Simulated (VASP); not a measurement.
Write the native input for VASP 6.6.1 that does the following.

* Task: single point
* Functional: PBE
* Potentials or basis: VASP PAW PBE potentials, release 64 (P, Li_sv, Se, Zn)
* Cutoff: 520 eV
* k mesh: 3 × 3 × 3
* Occupations: methfessel-paxton, width 0.0859 eV
* Spin: no spin polarisation
* Dipole correction: no
* Further INCAR settings: ALGO = Fast; EDIFF = 1e-06; NBANDS = 28

The structure of LiZnPSe3 (a cell with a defect) lies in POSCAR:

```
LiZnPSe3
1.0
    0.0071550000      5.8978060000     -0.0095990000
    5.8998820000      0.0071550000      0.0082200000
    2.9471340000      2.9599370000     -4.5897450000
P Li Se Zn
1 1 3 1
Direct
    0.8013309382      0.3066447125      0.4871267671
    0.5318103586      0.4787376206     -0.0046956039
    0.4161873842      0.8926599856      0.7029577204
    0.1056998512      0.1149932641      0.2901646239
    0.6857430574      0.6441568037      0.2164463432
    0.0148292458      0.0632917656      0.9629918247
```

The cell was built by a generator and needn't be a form met in nature.

One way to write it, as run:

INCAR

```
SYSTEM = LiZnPSe3
PREC = Accurate
ENCUT = 520
EDIFF = 1E-6
ISMEAR = 1
SIGMA = 0.0859
LREAL = .False.
LASPH = .True.
NELM = 100
ALGO = Fast
ISIF = 2
LWAVE = .False.
LCHARG = .True.
GGA = PE
LELF = .True.
LVHAR = .True.
NBANDS = 28
```

KPOINTS

```
regular mesh
0
Gamma
  3 3 3
  0 0 0
```

Potentials or basis: VASP PAW PBE potentials, release 64 (P, Li_sv, Se, Zn).

The run is started by

```bash
$ cat potpaw_PBE.64/P/POTCAR potpaw_PBE.64/Li_sv/POTCAR potpaw_PBE.64/Se/POTCAR potpaw_PBE.64/Zn/POTCAR > POTCAR
$ mpirun -np 1 vasp_std > vasp.out
```

It gave:

The largest force is 2.407 eV/Å and the band gap on the k mesh is 0.90 eV, indirect (least direct gap 0.97 eV).

Caveat: the k mesh is coarse (spacing up to 0.46 Å⁻¹), so the values aren't converged.

It took 60 s on 1 thread of Intel(R) Xeon(R) 6975P-C (Granite Rapids), on a shared host, peak memory 0.36 GiB.
